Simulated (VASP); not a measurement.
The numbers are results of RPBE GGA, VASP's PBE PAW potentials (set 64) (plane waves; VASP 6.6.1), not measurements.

VASP input:

INCAR:
```
SYSTEM=Pt
PREC=Accurate; ENCUT=520; LREAL=.FALSE.
LASPH=.TRUE.; ICHARG=11
EDIFF=1E-7; NELM=100; ALGO=Normal
LMAXMIX=6
ISMEAR=0; SIGMA=0.05
GGA=RP
LWAVE=.FALSE.; LCHARG=.FALSE.; LORBIT=11
```

KPOINTS:
```
k-points along high-symmetry lines
15
Line-mode
Reciprocal
  0.000000   0.000000   0.000000 ! GAMMA
  0.500000   0.000000   0.500000 ! X

  0.500000   0.000000   0.500000 ! X
  0.625000   0.250000   0.625000 ! U

  0.375000   0.375000   0.750000 ! K
  0.000000   0.000000   0.000000 ! GAMMA

  0.000000   0.000000   0.000000 ! GAMMA
  0.500000   0.500000   0.500000 ! L

  0.500000   0.500000   0.500000 ! L
  0.500000   0.250000   0.750000 ! W

  0.500000   0.250000   0.750000 ! W
  0.500000   0.000000   0.500000 ! X
```

File POSCAR:
```
Pt
1
    0.0000000000     1.9944217320     1.9944217320
    1.9944217320     0.0000000000     1.9944217320
    1.9944217320     1.9944217320     0.0000000000
Pt
1
Direct
  0.0000000000   0.0000000000   0.0000000000
```

POTCAR, in this order: Pt (PBE.64 set). Program: vasp_std. Read from the step before: CHGCAR.

The resulting files:

OSZICAR:
```
       N       E                     dE             d eps       ncg     rms          rms(c)
DAV:   1     0.395743256312E+02    0.39574E+02   -0.54653E+03  1660   0.102E+03
DAV:   2    -0.493116833373E+01   -0.44505E+02   -0.42529E+02  1725   0.188E+02
DAV:   3    -0.535579286756E+01   -0.42462E+00   -0.41800E+00  1858   0.183E+01
DAV:   4    -0.535740502585E+01   -0.16122E-02   -0.16121E-02  1867   0.122E+00
DAV:   5    -0.535741818028E+01   -0.13154E-04   -0.13153E-04  1834   0.970E-02
DAV:   6    -0.535741832670E+01   -0.14641E-06   -0.14752E-06  1882   0.962E-03
DAV:   7    -0.535741832872E+01   -0.20268E-08   -0.16333E-08  1839   0.970E-04
   1 F= -.53574183E+01 E0= -.53569485E+01  d E =-.939653E-03
```

OUTCAR:
```
 val. band max:       10.5807767329   @ k =   0.5804   0.1607   0.5804

 cond. band min:      10.6016623907   @ k =   0.5179   0.0357   0.5179



 k-point     1 :       0.0000    0.0000    0.0000
  band No.  band energies     occupation
      1       0.7754      2.00000
      2       6.9186      2.00000
      3       6.9186      2.00000
      4       6.9186      2.00000
      5       8.8904      2.00000
      6       8.8904      2.00000
      7      25.1431      0.00000
      8      29.8498      0.00000
      9      29.8498      0.00000

 k-point     2 :       0.0357    0.0000    0.0357
  band No.  band energies     occupation
      1       0.8410      2.00000
      2       6.8766      2.00000
      3       6.9514      2.00000
      4       6.9514      2.00000
      5       8.8443      2.00000
      6       8.9072      2.00000
      7      25.2427      0.00000
      8      29.6260      0.00000
      9      29.8574      0.00000

 k-point     3 :       0.0714    0.0000    0.0714
  band No.  band energies     occupation
      1       1.0358      2.00000
      2       6.7545      2.00000
      3       7.0495      2.00000
      4       7.0495      2.00000
      5       8.7105      2.00000
      6       8.9569      2.00000
      7      25.5360      0.00000
      8      29.1320      0.00000
      9      29.8599      0.00000

 k-point     4 :       0.1071    0.0000    0.1071
  band No.  band energies     occupation
      1       1.3538      2.00000
      2       6.5640      2.00000
      3       7.2119      2.00000
      4       7.2119      2.00000
      5       8.5029      2.00000
      6       9.0377      2.00000
      7      26.0063      0.00000
      8      28.6169      0.00000
      9      29.7920      0.00000

 k-point     5 :       0.1429    0.0000    0.1429
  band No.  band energies     occupation
      1       1.7831      2.00000
      2       6.3211      2.00000
      3       7.4367      2.00000
      4       7.4367      2.00000
...
```

The density is held fixed in this step, so its total energy and stress have no physical meaning. Unless said otherwise, spin-orbit coupling is left out, though it shifts the bands of the heavy elements here.

The crystal is Pt in the fcc structure, a metal. The "val. band max" and "cond. band min" are only the sampled levels just below and above the Fermi level of this k-path, so their small spacing is no band gap. It was relaxed first, which changed the volume by +5 %.
